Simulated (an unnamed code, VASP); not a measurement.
# TePtS in two plane-wave programs

One calculation is typed for both programs; each brings its own data sets. How far apart do they land? Of the first pair: The structure shown is the start of the unnamed-code relaxation below; VASP solves that cell, so the two are compared at the walk's first step.

Method: plane waves, with VASP 6.6.1 beside it; PBE, in the unnamed code.

**1. Starting point**

The cell holds 3 atoms: 1 Pt, 1 S and 1 Te. Cell: a = 3.650 Å, b = 3.650 Å, c = 30.000 Å, α = 90.0°, β = 90.0°, γ = 120.0°. Vacuum lies along c. The height across the vacuum is the one that the program set for its solve, not the one typed.

**2. The unnamed code: relaxation, PBE**

The unnamed code runs on its PAW soft_1 files.

The two programs are compared at the cell with which this relaxation starts, whose forces are those of its first step.

File input.yaml:

```yaml
crystal:
  lattice:
    - [3.65, 0.0, 0.0]
    - [-1.825, 3.16099, 0.0]
    - [0.0, 0.0, 20.0]
  atoms:
    - { symbol: Pt, position: [0.0, 0.0, 0.5] }
    - { symbol: S, position: [0.333333, 0.666667, 0.575] }
    - { symbol: Te, position: [0.666667, 0.333333, 0.42] }
  periodic: [true, true, false]
kpoints:
  mp_grid: { grid: [6, 6, 1] }
hamiltonian:
  xc: pbe
  pseudopotentials: { kind: paw, paw: { folder: soft_1 } }
scf:
  occupations: { method: gaussian, width: 0.1 }
output:
  forces: true
  stress: true
  eigenvalues: true
relax:
  adjacent_minimum: "off"
  f_tol: 0.05
  max_steps: 80
  cell: { stress_2d_tol: 0.02 }
```

Started as:

```
$ dft run input.yaml --threads 4 --pin off --max-ram 16384MiB --backend cpu --events-out ev --progress --plain --runs-dir out
```

Numbers of over 12 decimals in the logs are rounded to 6 here.

The log of the run:

```text
Warning: crystal.periodic: the lattice vector that does not repeat stood 0.000° off the slab's normal, 20.000 Å along it as the deck builds it. The run solves the slab on a vector along the normal, 30.000 Å long, with every atom where it was (on the deck's vector they left 16.90 Å outside them, and the widest stretch free of ions among them is 1.60 Å). A fractional position that the run reports is one of the run's ce [...]
Warning: the atoms were moved onto the symmetric positions of the space group found under crystal.symmetry.tolerance 1.0e-5 (fractional; no operation is sought that the atoms, as they stand in a round, miss by more than twice it, and no atom is moved by as much as it), and the run uses the moved positions. Before a round's move an operation carried an atom to 3.65e-6 Å from where it should land, the largest such dist [...]
The last accepted step is kept in <dir> (removed where the run ends without a failure and the disk answers)
[...]
SCF iter   5: F=—  HF=-20407.648517 eV  |F-HF|=—  |Δ(HF+E_count)|=   1.01e-4  Δρ=2.45e-4  dr2=3.19e-4  ethr=3.36e-6  ⟨swp⟩=1.7  Hψ=199  notcnv=0
SCF iter   6: F=—  HF=-20407.648497 eV  |F-HF|=—  |Δ(HF+E_count)|=   2.00e-5  Δρ=6.10e-5  dr2=8.63e-6  ethr=7.98e-7  ⟨swp⟩=2.4  Hψ=211  notcnv=0
SCF iter   7: F=—  HF=-20407.648621 eV  |F-HF|=—  |Δ(HF+E_count)|=   1.24e-4  Δρ=1.94e-5  dr2=1.03e-6  ethr=2.16e-8  ⟨swp⟩=3.3  Hψ=385  notcnv=0
SCF iter   8: F=-20407.648621 eV  HF=-20407.648621 eV  |F-HF|=1.04e-7  |Δ(HF+E_count)|=   1.17e-7  Δρ=5.16e-6  dr2=1.33e-7  ethr=7.50e-10  ⟨swp⟩=12.1  Hψ=1026  notcnv=0
SCF 4 converged in 8 iterations: F = -20407.648621 eV  dr2 = 1.33e-7
relax step   4: F+E_penalty+E_count = -20407.64862092 eV  Δ(F+E_penalty+E_count) = -8.627e-3 eV  max|allowed force component| = 1.000e-2 eV/Å  Δτ_max = 0.0334 Å  P = +0.039 N/m  Ω = 377.659 Å³  energy of the carried Pulay correction = -1.381e-3 eV  fix = [c, alpha, beta]  reactions: c +0.000 N/m  (8 SCF iters, dr2 threshold 3.00e-7 eV, accepted)
[...]
relax step   5: F+E_penalty+E_count = -20407.64862400 eV  Δ(F+E_penalty+E_count) = -3.071e-6 eV  max|allowed force component| = 6.132e-4 eV/Å  Δτ_max = 0.0006 Å  P = -0.000 N/m  Ω = 377.915 Å³  energy of the carried Pulay correction = -1.392e-3 eV  fix = [c, alpha, beta]  reactions: c -0.000 N/m  (8 SCF iters, dr2 threshold 2.18e-9 eV, accepted)
[...]
relax step   6: F+E_penalty+E_count = -20407.65014966 eV  Δ(F+E_penalty+E_count) = -1.526e-3 eV  max|allowed force component| = 1.398e-3 eV/Å  Δτ_max = 0.0000 Å  P = +0.000 N/m  Ω = 377.915 Å³  fix = [c, alpha, beta]  reactions: c +0.000 N/m  stress off target by 3.46e-4 N/m on what of the cell is left free  SCF on the basis re-selected at this cell (its energy is not comparable with the rows above)  (11 SCF iters)
basis re-selected at this cell: Δ(F+E_penalty+E_count) = -1.526e-3 eV, ΔP = +0.000 N/m vs the last step (what re-selecting the basis moved, of the pressure what is left beyond the Pulay correction that the steps carried, after the strain that the cell walked since its last selection, with what the two solves' SCF thresholds leave and, on support functions, any second-order correction that the steps lacked; it is no measure of the basis error at this ecutwfc). The dense FFT grid was sized anew with the basis: this SCF ran on 27×27×216 points, the steps before it on 25×25×216, so part of this shift can come from that change (see relax.cell in the input reference). [rest of the remark cut]
SCF converged after 11 iterations
Free energy (F): -20407.650150 eV
Harris-Foulkes:  -20407.650150 eV  (|F-HF|=2.69e-10)
Internal energy: -20407.650150 eV  (E = F + TS)
E sigma→0 (E₀):  -20407.650150 eV
Fermi energy:    -5.085745 eV
--- Per-component energies (eV) ---
  E_band       = -1205.538627
  E_kinetic    = 871.977991
  E_local      = -75962.638726  (includes V_loc(G=0)·N_el)
  E_nonlocal   = 303.367908
  E_hartree    = 37379.752308
  E_xc         = -442.542330
  E_vxc        = -454.441556  (∫ρ·V_xc dr)
  E_paw        = -14763.531987  (= ΣΔE_a)
  E_vpaw       = -723.310058  (= ΣTr[D̂ρ^β])
  E_aug_tail   = 0.001189  (compensation charges beyond the density's cutoff)
  E_ewald      = 32205.963497
  E_smearing   = -0.000000  (= −TS)
  E_closure    = 0.000000  (closes the sum)
  Σ components = -20407.650150   (vs F -20407.650150, Δ=0.00e0)
--- Forces (eV/Å), atoms counted from 1 ---
  atom   1  Pt     0.00000000    -0.00000000     0.00048065
  atom   2  S      0.00000000    -0.00000000    -0.00139857
  atom   3  Te     0.00000000     0.00000000     0.00091771
  max |Σ_I F_I| component: 2.09e-7 eV/Å
--- 2D stress c σ (N/m, compression-positive) ---
        0.000346       0.000000      -0.000000
        0.000000       0.000346      -0.000000
       -0.000000      -0.000000       0.000000
  P = ½ c Tr σ = 0.0003 N/m
--- Band table (eV; the first three rows and the last of 7) ---
  k-point 0: bands = ["-104.1865", "-58.3434", "-58.3434", "-58.2693", "-42.3773", "-42.3773", "-42.3204", "-42.3204", "-42.2996", "-18.8813", "-16.8327", "-10.6879", "-10.6879", "-10.5260", "-8.5667", "-8.5667", "-7.1887", "-5.9736", "-5.6366", "-5.6366", "-2.7159 (-2.7159°)", "-2.7159 (-2.7159°)", "-1.6399", "-0.6065"]
  k-point 1: bands = ["-104.1865", "-58.3453", "-58.3439", "-58.2692", "-42.3773", "-42.3755", "-42.3209", "-42.3203", "-42.2986", "-18.5955", "-16.8313", "-10.7636", "-10.5250", "-10.1963", "-8.9633", "-8.7133", "-7.6230", "-6.2069", "-5.7780", "-5.5553", "-4.0771", "-3.0680", "-1.0552", "-0.0767"]
  k-point 2: bands = ["-104.1864", "-58.3490", "-58.3449", "-58.2688", "-42.3772", "-42.3719", "-42.3219", "-42.3202", "-42.2966", "-17.9471", "-16.7738", "-10.9098", "-10.2602", "-10.1940", "-9.3359", "-8.6716", "-7.9771", "-7.1269", "-6.5963", "-6.1579", "-4.0762", "-3.1687", "-1.1222", "0.0806"]
  k-point 6: bands = ["-104.1864", "-58.3490", "-58.3485", "-58.2685", "-42.3734", "-42.3727", "-42.3218", "-42.3210", "-42.2951", "-17.5252", "-16.4603", "-10.9622", "-10.7005", "-10.1946", "-9.1041", "-8.8741", "-8.5449", "-7.5756", "-6.9732", "-6.5526", "-4.6280", "-3.4493", "-0.3933", "1.4194"]
  ° read free of the cell's end (the report's vacuum.weakly_bound_levels)
--- Relaxed structure (5 steps of the walk, 5 accepted, 1 SCFs on fresh bases) ---
  F+E_penalty+E_count = -20407.65014966 eV   max|allowed force component| = 1.398e-3 eV/Å   (the final SCF, on the basis selected at the relaxed cell)
  cell:  # Å, volume = 377.9148 Å³
    - [3.813915, 0, 0]
    - [-1.906957, 3.302947, 0]
    - [0, 0, 30.0]
  atoms:
    - { symbol: Pt, position: [4.925272640083014e-19, 0, 0.334953] }
    - { symbol: S, position: [0.333333, 0.666667, 0.374464] }
    - { symbol: Te, position: [0.666667, 0.333333, 0.287250] }
```

It took 14 s on 4 threads of Arm Neoverse V1, shared host; peak memory 0.64 GiB.

**3. VASP: single point, PBE, start cell, pair 1**

The same cell, functional, mesh and smearing now go to VASP, with its own data sets.

Lines of VASP's logs that name or quote its potential files are left out.

File INCAR:

```
SYSTEM = TePtS
PREC = Accurate
ENCUT = 400
EDIFF = 1E-06
NELM = 120
ISMEAR = 0
SIGMA = 0.1
LREAL = .FALSE.
ALGO = Normal
GGA = PE
NBANDS = 17
LASPH = .TRUE.
LORBIT = 11
LWAVE = .FALSE.
LCHARG = .FALSE.
ISIF = 2
LDIPOL = .TRUE.
IDIPOL = 3
DIPOL = 0.5 0.5 0.332
LVHAR = .TRUE.
GGA_COMPAT = .FALSE.
EFERMI = MIDGAP
NELMDL = -8
KPAR = 2
```

File POSCAR:

```
TePtS
1.0
    3.6499980000      0.0000000000      0.0000000000
   -1.8249990000      3.1609910000      0.0000000000
    0.0000000000      0.0000000000     30.0000000000
Pt S Te
1 1 1
Direct
    0.0000000000      0.0000000000      0.3333333333
    0.3333334388      0.6666668776      0.3833333333
    0.6666667194      0.3333334388      0.2800000000
```

File KPOINTS:

```
Automatic mesh
0
Gamma
6 6 1
0 0 0
```

PAW data sets: Pt, S and Te (PBE family, release 64).

Started as:

```
$ mpirun -np 2 vasp_std
```

The log of the run:

```text
[banner, memory and clock lines left out]
running    2 mpi-ranks, on    1 nodes
 distrk:  each k-point on    1 cores,    2 groups
 distr:  one band on    1 cores,    1 groups

 POSCAR found type information on POSCAR PtS Te
 POSCAR found :  3 types and       3 ions
 LDA part: xc-table for (Slater+PW92), standard interpolation
 POSCAR, INCAR and KPOINTS ok, starting setup
 FFT: planning ... GRIDC
 FFT: planning ... GRID_SOFT
 FFT: planning ... GRID
 WAVECAR not read
 entering main loop
       N       E                     dE             d eps       ncg     rms          rms(c)
DAV:   1     0.154332722824E+03    0.15433E+03   -0.59772E+03   238   0.735E+02
DAV:   2     0.209457122098E+01   -0.15224E+03   -0.14529E+03   408   0.149E+02
DAV:   3    -0.146837047597E+02   -0.16778E+02   -0.16659E+02   296   0.621E+01
DAV:   4    -0.149564692686E+02   -0.27276E+00   -0.27233E+00   314   0.974E+00
DAV:   5    -0.149636254428E+02   -0.71562E-02   -0.71558E-02   387   0.152E+00
DAV:   6    -0.149636614145E+02   -0.35972E-04   -0.35971E-04   313   0.105E-01
DAV:   7    -0.149636627931E+02   -0.13786E-05   -0.13785E-05   387   0.171E-02
DAV:   8    -0.149636628019E+02   -0.88385E-08   -0.86516E-08   249   0.147E-03    0.125E+01
DAV:   9    -0.142652012373E+02    0.69846E+00   -0.75831E+00   316   0.226E+01    0.897E+00
DAV:  10    -0.142229413936E+02    0.42260E-01   -0.15124E+01   321   0.134E+01    0.474E+00
DAV:  11    -0.139792416103E+02    0.24370E+00   -0.67217E+00   293   0.963E+00    0.229E+00
DAV:  12    -0.137975500615E+02    0.18169E+00   -0.11769E+00   288   0.523E+00    0.685E-01
DAV:  13    -0.138002379437E+02   -0.26879E-02   -0.62491E-02   280   0.152E+00    0.357E-01
DAV:  14    -0.138002849403E+02   -0.46997E-04   -0.21436E-03   386   0.280E-01    0.237E-01
[...]
DAV:  19    -0.138003861207E+02   -0.30112E-04   -0.58174E-06   278   0.119E-02    0.136E-02
DAV:  20    -0.138004257824E+02   -0.39662E-04   -0.49785E-06   276   0.144E-02    0.492E-03
DAV:  21    -0.138004503507E+02   -0.24568E-04   -0.24062E-06   239   0.683E-03    0.653E-03
DAV:  22    -0.138004728514E+02   -0.22501E-04   -0.22698E-06   234   0.613E-03    0.621E-03
DAV:  23    -0.138004797741E+02   -0.69226E-05   -0.28156E-07   250   0.233E-03    0.420E-03
DAV:  24    -0.138004870254E+02   -0.72514E-05   -0.49878E-07   219   0.395E-03    0.144E-03
DAV:  25    -0.138004883650E+02   -0.13395E-05   -0.44277E-08   283   0.139E-03    0.140E-03
DAV:  26    -0.138004893453E+02   -0.98033E-06   -0.11073E-08   224   0.502E-04
   1 F= -.13800489E+02 E0= -.13800479E+02  d E =-.206123E-04
```

OUTCAR, selected parts (step 3):

```text
ion  position               nearest neighbor table
   1  0.000  0.000  0.333-   2 2.59   2 2.59   2 2.59   3 2.65   3 2.65   3 2.65
   2  0.333  0.667  0.383-   1 2.59   1 2.59   1 2.59
   3  0.667  0.333  0.280-   1 2.65   1 2.65   1 2.65

  LATTYP: Found a hexagonal cell.
 ALAT       =     3.6499980000
 C/A-ratio  =     8.2191825859

 Subroutine GETGRP returns: Found  6 space group operations
 (whereof  6 operations were pure point group operations)

The static configuration has the point symmetry C_3v.

 Found      7 irreducible k-points:

   k-points           NKPTS =      7   k-points in BZ     NKDIM =      7   number of bands    NBANDS=     17

   dimension x,y,z NGX =    24 NGY =   24 NGZ =  196
   dimension x,y,z NGXF=    48 NGYF=   48 NGZF=  392

   ENCUT  =  400.0 eV  29.40 Ry    5.42 a.u.   5.95  5.95 48.92*2*pi/ulx,y,z

   NELECT =      22.0000    total number of electrons

 k-points in reciprocal lattice and weights: Automatic mesh
   0.00000000  0.00000000  0.00000000       0.028
   0.16666667  0.00000000  0.00000000       0.167
   0.33333333  0.00000000  0.00000000       0.167
   0.50000000  0.00000000  0.00000000       0.083
   0.16666667  0.16666667  0.00000000       0.167
   0.33333333  0.16666667  0.00000000       0.333
   0.33333333  0.33333333  0.00000000       0.056

 dipolmoment           0.000000      0.000000      0.104929 electrons x Angstroem

 average (electrostatic) potential at core
       1 -77.2326       2 -94.2071       3 -97.7140

 E-fermi :  -2.5438

 k-point     1 :       0.0000    0.0000    0.0000
  band No.  band energies     occupation
    ...
      7      -5.9090      2.00000
      8      -5.2421      2.00000
      9      -4.1854      2.00000
     10      -2.7830      1.99928
     11      -2.7830      1.99928
     12      -0.3268      0.00000
     13      -0.3268      0.00000
     14       0.6775      0.00000
     15       1.6278      0.00000
     16       2.1006      0.00000
    ...

 k-point     2 :       0.1667    0.0000    0.0000
  band No.  band energies     occupation
    ...
      7      -5.9857      2.00000
      8      -5.4506      2.00000
      9      -4.0011      2.00000
     10      -3.3237      2.00000
     11      -2.8861      2.00000
     12      -1.7645      0.00000
     13      -0.7082      0.00000
     14       1.2130      0.00000
     15       2.1023      0.00000
     16       2.6387      0.00000
    ...

 k-point     3 :       0.3333    0.0000    0.0000
  band No.  band energies     occupation
    ...
      7      -5.7164      2.00000
      8      -5.6702      2.00000
      9      -4.8057      2.00000
     10      -3.9641      2.00000
     11      -3.5575      2.00000
     12      -1.7479      0.00000
     13      -0.9550      0.00000
     14       1.2198      0.00000
     15       2.3813      0.00000
     16       3.1022      0.00000
    ...

  Total        0.0479457      0.0479457     -4.2919834     -0.0000000      0.0000000      0.0000000
  in kB        0.2219336      0.2219336    -19.8669624     -0.0000000      0.0000000      0.0000000
  external PRESSURE =      -6.4743651 kB  Pullay stress =       0.0000000 kB

  energy-cutoff  :      400.00
  volume of cell :      346.13
      direct lattice vectors                 reciprocal lattice vectors
     3.649998000  0.000000000  0.000000000     0.273972753  0.158178242  0.000000000
    -1.824999000  3.160991000  0.000000000     0.000000000  0.316356484  0.000000000
     0.000000000  0.000000000 30.000000000     0.000000000  0.000000000  0.033333333

 POSITION                                       TOTAL-FORCE (eV/Angst)
 -----------------------------------------------------------------------------------
      0.00000      0.00000     10.00000         0.000000     -0.000000      1.165693
     -0.00000      2.10733     11.50000        -0.000000      0.000000     -1.980447
      1.82500      1.05366      8.40000        -0.000000     -0.000000      0.814754
 -----------------------------------------------------------------------------------
    total drift:                               -0.000000     -0.000439     -0.000565

  FREE ENERGIE OF THE ION-ELECTRON SYSTEM (eV)
  ---------------------------------------------------
  free  energy   TOTEN  =       -13.8004893453 eV

  energy  without entropy=      -13.8004687330  energy(sigma->0) =      -13.80047904

 vacuum level on the upper side and lower side of the slab         3.138         1.494

 total charge
# of ion       s       p       d       tot
------------------------------------------
    1        0.635   0.587   7.983   9.205
    2        1.371   2.197   0.000   3.568
    3        1.386   1.916   0.060   3.362
--------------------------------------------------
tot          3.392   4.699   8.043  16.135

[... 3 further parts left out ...]
```

The run ends at a pressure of -0.65 GPa, with forces up to 2.0 eV/Å.

**4. Differences**

Known differences besides the potentials themselves: the unnamed code cuts the interaction across the vacuum, VASP repeats the sheet with a dipole correction (LDIPOL); the data sets hold 40 valence electrons in the unnamed code (on its PAW soft_1 files) and 22 in VASP; the unnamed code takes its cutoff from its data sets, VASP runs at 400 eV. Total energies have different zeros and are not compared.

Forces (eV/Å; atoms numbered as in POSCAR):

| atom | unnamed code x, y, z | VASP x, y, z |
| --- | --- | --- |
| Pt1 | 0.000, 0.000, 1.170 | 0.000, 0.000, 1.166 |
| S2 | 0.000, 0.000, -1.957 | 0.000, 0.000, -1.980 |
| Te3 | 0.000, 0.000, 0.787 | 0.000, 0.000, 0.815 |

The forces differ by 12 meV/Å r.m.s., which is 1.5 % of the r.m.s. force of 0.813 eV/Å (both taken over all components). Where the cell holds vacuum, a pressure given here is an average over it and none of the material.

**5. The unnamed code: relaxation, PBE**

This run makes the geometry at which the two programs are then compared.

The structure compared here is the end of the unnamed-code relaxation.

This is the run of step 2 again, met here at its other cell.

**6. VASP: single point, PBE, relaxed cell, pair 2**

The same cell, functional, mesh and smearing now go to VASP, with its own data sets.

INCAR is that of step 3.

File POSCAR:

```
TePtS
1.0
    3.8139147717      0.0000000000      0.0000000000
   -1.9069573858      3.3029470801      0.0000000000
    0.0000000000      0.0000000000     30.0000000000
Pt S Te
1 1 1
Direct
    0.0000000000      0.0000000000      0.3349525789
    0.3333333333      0.6666666667      0.3744637560
    0.6666666667      0.3333333333      0.2872503317
```

KPOINTS is that of step 3.

Started as:

```
$ mpirun -np 2 vasp_std
```

The log of the run:

```text
[... set-up lines as in an earlier step ...]
 entering main loop
       N       E                     dE             d eps       ncg     rms          rms(c)
DAV:   1     0.160324771460E+03    0.16032E+03   -0.58935E+03   238   0.735E+02
DAV:   2     0.468054476310E+01   -0.15564E+03   -0.14689E+03   390   0.143E+02
DAV:   3    -0.148582473496E+02   -0.19539E+02   -0.19394E+02   304   0.668E+01
DAV:   4    -0.152431229061E+02   -0.38488E+00   -0.38427E+00   338   0.113E+01
[...]
DAV:  24    -0.141990543179E+02   -0.11143E-05   -0.12884E-08   250   0.419E-04    0.339E-04
DAV:  25    -0.141990557774E+02   -0.14595E-05   -0.60158E-08   222   0.491E-04    0.198E-04
DAV:  26    -0.141990561315E+02   -0.35409E-06   -0.51581E-09   267   0.237E-04
   1 F= -.14199056E+02 E0= -.14199056E+02  d E =-.448436E-11
```

Parts of OUTCAR (step 6):

```text
  Total       -0.1297482     -0.1297482     -0.0982594     -0.0000000      0.0000000     -0.0000000
  in kB       -0.5500701     -0.5500701     -0.4165729     -0.0000000      0.0000000     -0.0000000
  external PRESSURE =      -0.5055710 kB  Pullay stress =       0.0000000 kB

 POSITION                                       TOTAL-FORCE (eV/Angst)
 -----------------------------------------------------------------------------------
      0.00000      0.00000     10.04858         0.000000     -0.000000     -0.001470
     -0.00000      2.20196     11.23391         0.000000     -0.000000     -0.029290
      1.90696      1.10098      8.61751        -0.000000      0.000000      0.030760
 -----------------------------------------------------------------------------------
    total drift:                               -0.000000     -0.000000      0.000496

  FREE ENERGIE OF THE ION-ELECTRON SYSTEM (eV)
  ---------------------------------------------------
  free  energy   TOTEN  =       -14.1990561315 eV

  energy  without entropy=      -14.1990561315  energy(sigma->0) =      -14.19905613

[... 1 part as in an earlier step ...]

[... 2 further parts left out ...]
[key lines of the parts left out:]
E-fermi :  -2.9392
```

The run ends at a pressure of -0.05 GPa, with forces up to 0.031 eV/Å.

**7. Side by side**

What differs besides the data sets and the points named for the pairs above, as far as they apply: the data sets hold 40 valence electrons in the unnamed code (on its PAW soft_1 files) and 22 in VASP. Total energies have different zeros and are not compared.

The two programs side by side:

| quantity | unnamed code | VASP | difference |
| --- | --- | --- | --- |
| gap on the k mesh (eV) | 0.927 | 0.933 | -0.006 |

The largest component of a force difference here is 30 meV/Å. A gap on the mesh is an upper bound, since the band edges may lie between its points; neither run holds spin-orbit coupling, which can move the band edges of a compound of Pt. Where the cell holds vacuum, a pressure given here is an average over it and none of the material.

**8. Further runs**

Further runs change the set-up of one program: the unnamed code's method, potentials or start, or VASP's data sets, cutoff or form of LDA. The table gives the unnamed code less VASP for each quantity, since a change that brings one quantity closer may part another.

| run | r.m.s. force difference (meV/Å) | gap on the k mesh (eV) |
| --- | --- | --- |
| as above | 14 | -0.0058 |
| VASP with the data sets Pt, S and Te_sv_GW and a cutoff of 520 eV | 13 | -0.0026 |

[end of part 1 of 2]

[Lines on the potential files, build, host, timing and source positions are cut from VASP's logs without a mark.]

[Logs are printed without paths, hosts, clocks, repeated set-up lines and the standing remarks that a program may print on its own settings, such as how far it seeks lower states.]

[Hosts, paths, dates, database ids (printed as entryN), source tags and the programs' standing remarks are cut or masked in the printed files.]

[VASP runs that did not converge can be left out without a line of their own.]
